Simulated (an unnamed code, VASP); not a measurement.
# SiTe2 in two plane-wave programs, part 2 of 2

Aim: how closely do two programs agree when they are given the same cell, functional and k mesh? The cell is taken from a series of runs on this material, whose earlier steps may have relaxed, scaled, displaced or heated it; both programs get it as it stands.

VASP 6.6.1 and the unnamed code.

So far: The structure; VASP: zone-centre phonons, PBE.

## Step 3: unnamed code: zone-centre phonons, PBE

Level of this step: the unnamed code beside VASP: Kohn-Sham DFT, plane waves, PBE (unnamed code).

The unnamed code runs on its PAW soft_1 files.

The same cell, functional, mesh and smearing now go to the unnamed code, which takes its cutoff from its data sets.

input.yaml

```yaml
crystal:
  lattice:
    - [3.5064804152, 0.0, 0.0]
    - [-1.7532402076, 3.0367011174, 0.0]
    - [0.0, 0.0, 31.0]
  atoms:
    - { symbol: Si, position: [0.3333333333, 0.6666666667, 0.3225806452] }
    - { symbol: Te, position: [0.6666666667, 0.3333333333, 0.3849085321] }
    - { symbol: Te, position: [0.6666666667, 0.3333333333, 0.2602527583] }
  periodic: [true, true, false]
kpoints:
  mp_grid: { grid: [15, 15, 1] }
hamiltonian:
  xc: pbe
  pseudopotentials: { kind: paw, paw: { folder: soft_1 } }
scf:
  occupations: { method: methfessel_paxton, width: 0.2 }
output:
  eigenvalues: true
phonons:
  method: dfpt
```

Run with:

```
$ dft run input.yaml --threads 4 --pin off --max-ram 16384MiB --backend cpu --events-out ev --progress --plain --runs-dir out
```

Numbers of over 12 decimals in the logs are rounded to 6 here.

Log:

```text
Warning: crystal.symmetry: narrowed to the stabiliser of the run's FFT grids — unitary ops 12 → 6. A phonons.method: dfpt run fills in the rows of the dynamical matrix that it does not solve by its symmetry operations, which is exact only for operations that map its FFT grids onto themselves: filled in by any other, the frequencies could depend on the order in which like atoms are typed, or, by more than the grids' own error, on where the crystal sits among the grids' points. Excluded: 6 operations. The run can therefore solve more perturbations, solve them on more k-points, or both, and cost more. [rest of the remark cut]
Engine: dft, aarch64-unknown-linux-gnu
Pseudopotentials: kind: paw
Pseudopotential: Si, paw, valence charge 4, recommended cutoff 420 eV (normal), soft_1/Si.paw
Pseudopotential: Te, paw, valence charge 16, recommended cutoff 420 eV (normal), soft_1/Te.paw
Functional definition: PBE
  parameter kappa = 0.804
  parameter beta = 0.066725
  exchange = pbe_x(kappa = kappa, mu = beta*pi^2/3)
  correlation = pbe_c(beta = beta)
Crystal: 3 atoms, lattice volume = 330.092 Å³
Basis set: ecut = 420 eV, 6409 PW (Γ), exchange–correlation on 48×48×432 points (8 copies of the dense FFT grid, shifted against one another)
Bands: 22, of which v1, the nominal top of the filled ones, is band 18 counted from 1 (17 counted from 0)
Symmetry: 12 space group operations
k-points: 64 of 225 (irreducible under 2 space group operations, time reversal used)
Non-local potential: Si, projectors of the file, l = 0: 2, l = 1: 2, l = 2: 1
Non-local potential: Te, projectors of the file, l = 0: 2, l = 1: 2, l = 2: 2, l = 3: 1
PAW form: soft (Blöchl's): semilocal exchange-correlation on the pseudo side does not see the compensation charge
PAW one-centre angular grid: Si, 110 points (default); XC on 64 Gauss nodes
PAW one-centre angular grid: Te, 590 points (default); XC on 64 Gauss nodes
Initial density: superposition of atomic densities (neutral atoms: chi_scale 0, normalization atom)
Initial wavefunctions: pseudopotential atomic-orbital guess
Functional: x = pbe(κ = 0.804, μ = 0.219515), c = pbe(β = 0.066725)
iter 1 solved again at ethr=1.98e-3 eV; its pass at ethr=3.10e-3 eV (dr2=7.12e-1 eV) is discarded
SCF iter   1: F=—  HF=-14595.131497 eV  |F-HF|=—  |Δ(HF+E_count)|=         —  Δρ=8.53e-3  dr2=7.48e-1  ethr=1.98e-3  ⟨swp⟩=1.4  Hψ=13306  notcnv=0
preconditioner: auto → LDOS  [metal: Δε(μ)=0.063 eV  Ē_g=8.078 eV  σ=0.200 eV  W_gap=0.26  n_scr=18 (ndim 8)  ℏωp=8.2 eV  f_vac=0.729  D(μ)=1.48/eV (n_scr^D=8)  β→1.0]
SCF iter   2: F=—  HF=-14595.068261 eV  |F-HF|=—  |Δ(HF+E_count)|=   6.32e-2  S|Δr|=    0.00e0  Δρ=4.18e-3  dr2=3.46e-1  ethr=1.98e-3  ⟨swp⟩=4.6  Hψ=3575  notcnv=0  defer=4
SCF iter   3: F=—  HF=-14595.017181 eV  |F-HF|=—  |Δ(HF+E_count)|=   5.11e-2  S|Δr|=    0.00e0  Δρ=1.38e-3  dr2=2.16e-2  ethr=9.61e-4  ⟨swp⟩=3.9  Hψ=3527  notcnv=0  defer=9
SCF iter   4: F=—  HF=-14595.013753 eV  |F-HF|=—  |Δ(HF+E_count)|=   3.43e-3  S|Δr|=    0.00e0  Δρ=2.54e-4  dr2=4.73e-4  ethr=6.01e-5  ⟨swp⟩=3.6  Hψ=2784  notcnv=0  defer=8
SCF iter   5: F=—  HF=-14595.013811 eV  |F-HF|=—  |Δ(HF+E_count)|=   5.82e-5  S|Δr|=    0.00e0  Δρ=3.54e-5  dr2=2.56e-6  ethr=1.31e-6  ⟨swp⟩=3.6  Hψ=2839  notcnv=0  defer=8
SCF iter   6: F=—  HF=-14595.013863 eV  |F-HF|=—  |Δ(HF+E_count)|=   5.17e-5  S|Δr|=    0.00e0  Δρ=8.05e-6  dr2=2.71e-7  ethr=7.11e-9  ⟨swp⟩=4.1  Hψ=3659  notcnv=0  defer=8
SCF iter   7: F=—  HF=-14595.013863 eV  |F-HF|=—  |Δ(HF+E_count)|=   2.66e-7  S|Δr|=    0.00e0  Δρ=1.69e-6  dr2=6.73e-9  ethr=7.54e-10  ⟨swp⟩=2.8  Hψ=2881  notcnv=0  defer=8
SCF iter   8: F=—  HF=-14595.013863 eV  |F-HF|=—  |Δ(HF+E_count)|=   3.95e-8  S|Δr|=    0.00e0  Δρ=3.59e-7  dr2=3.92e-10  ethr=1.87e-11  ⟨swp⟩=3.8  Hψ=3575  notcnv=0  defer=8
SCF iter   9: F=-14595.013863 eV  HF=-14595.013863 eV  |F-HF|=3.97e-10  |Δ(HF+E_count)|=   3.27e-9  S|Δr|=    0.00e0  Δρ=3.84e-8  dr2=3.54e-12  ethr=1.00e-12  ⟨swp⟩=15.2  Hψ=13700  notcnv=0
SCF 1 converged in 9 iterations: F = -14595.013863 eV  dr2 = 3.54e-12
  greatest PAW one-centre occupation: 0.998 electrons in one spin orbital (limit 2), on the Te atom at site 2 (counted from 0), in its partial waves of l = 2
DFPT response loops at Γ: preconditioner auto → none (partly filled bands, converged f_vac=0.734); β = 0.50; Broyden in place of MSR1
SCF converged after 9 iterations
Stability not checked: this state was not tested for a lower state beside it, because cold or Methfessel-Paxton smearing, or corrected tetrahedra, fill the levels in a way that the test cannot read (fill_not_monotonic; see scf.lower_state_search)
Free energy (F): -14595.013863 eV
Harris-Foulkes:  -14595.013863 eV  (|F-HF|=3.97e-10)
Internal energy: -14595.014339 eV  (E = F + TS)
E sigma→0 (E₀):  -14595.013982 eV
Entropy (-TS):   0.000476 eV (0.159 meV/atom)
Fermi energy:    -4.607080 eV
--- Per-component energies (eV) ---
  E_band       = -988.769466
  E_kinetic    = 383.847914
  E_local      = -64614.867612  (includes V_loc(G=0)·N_el)
  E_nonlocal   = 152.567987
  E_hartree    = 32065.006852
  E_xc         = -301.548391
  E_vxc        = -251.649958  (∫ρ·V_xc dr)
  E_paw        = -9850.897027  (= ΣΔE_a)
  E_vpaw       = -788.681815  (= ΣTr[D̂ρ^β])
  E_aug_tail   = 0.000226  (compensation charges beyond the density's cutoff)
  E_ewald      = 27570.875713
  E_smearing   = 0.000476  (= −TS)
  E_closure    = 0.000000  (closes the sum)
  Σ components = -14595.013863   (vs F -14595.013863, Δ=0.00e0)
--- Band table (eV; the first three rows and the last of 64) ---
  k-point 0: bands = [... 14 lower, -3.8428, -3.8428, -3.5688, -2.7340, -2.7340, -0.8925, -0.8925, -0.7819]
  k-point 1: bands = [... 14 lower, -4.6614, -4.0277, -3.2984, -3.2523, -2.8602, -1.1360 (-1.1360°), -0.7360, -0.6633]
  k-point 2: bands = [... 14 lower, -5.9266, -4.4832, -4.4530, -3.1826, -3.1145, -1.6774 (-1.6774°), -0.4423, -0.4339]
  k-point 63: bands = [... 14 lower, -8.8086, -8.1694, -6.6105, -5.8352, -4.7255, -2.6229, -0.7073, -0.5382]
  ° read free of the cell's end (the report's vacuum.weakly_bound_levels)
--- Phonons (Γ-DFPT): 6 representative perturbations + reference, on 64 of 225 k-points (Σ response iterations 22) ---
  ASR residual: 4.265e-5 → 0.000e0 eV/Å²; symmetrization residual: 1.059e-5 eV/Å²
  The last average, over the group as it would stand without the narrowing to the FFT grids, took up to 1.688e-6 eV/Å² of the zone centre's force constants
  ASR residual per site (eV/Å²): 4.27e-5 1.07e-5 6.02e-6
  Γ frequencies (cm⁻¹): 0.00 0.00 0.00 63.51 63.51 125.76 157.51 157.51 181.97
  non-analytic LO–TO correction: not included (Born effective charges unavailable; polar crystals: no LO–TO splitting at Γ)
```

Run time: 69 s. Hardware: 4 threads of Arm Neoverse V2, shared host; peak memory 1.7 GiB.

## Step 4: Comparison

Known differences besides the potentials themselves: the unnamed code cuts the interaction across the vacuum, VASP repeats the sheet without a dipole correction; the data sets hold 36 valence electrons in the unnamed code (on its PAW soft_1 files) and 16 in VASP; the cutoff is 420 eV in the unnamed code and 500 eV in VASP. Total energies have different zeros and are not compared.

The two programs side by side:

| quantity | unnamed code | VASP | difference |
| --- | --- | --- | --- |
| optical mode 1 to 2 (cm⁻¹) | 63.5 | 64.4 | -1.43 % |
| optical mode 3 (cm⁻¹) | 125.8 | 125.5 | +0.17 % |
| optical mode 4 to 5 (cm⁻¹) | 157.5 | 158.3 | -0.53 % |
| optical mode 6 (cm⁻¹) | 182.0 | 183.8 | -0.98 % |

Modes are paired by rising frequency, not by their patterns, so a pair may set unlike modes beside each other; they are those without the splitting of longitudinal modes. Where the cell holds vacuum, a pressure given here is an average over it and none of the material.

## Step 5: Summary of results

```json
{
 "r.m.s. difference of the optical zone-centre modes, each program's sorted by frequency (zone-centre phonons, PBE)": "1.0 cm⁻¹",
 "difference in optical mode 1 to 2 (zone-centre phonons, PBE)": "-1.4 %"
}
```

The r.m.s. difference of the optical zone-centre modes, each program's sorted by frequency is 1.0 cm⁻¹ (zone-centre phonons, PBE). The data sets hold unlike numbers of valence electrons (36 in the unnamed code and 16 in VASP), so part of the differences may come from the potentials. Among the rows given in per cent, the largest difference of the zone-centre phonons, PBE pair is in optical mode 1 to 2, -1.4 %. How closely two codes agree says nothing of how well the functional describes the real material.

[Lines on the potential files, build, host, timing and source positions are cut from VASP's logs without a mark.]

[Logs are printed without paths, hosts, clocks, repeated set-up lines and the standing remarks that a program may print on its own settings, such as how far it seeks lower states.]

[Hosts, paths, dates, database ids (printed as entryN), source tags and the programs' standing remarks are cut or masked in the printed files.]

[VASP runs that did not converge can be left out without a line of their own.]
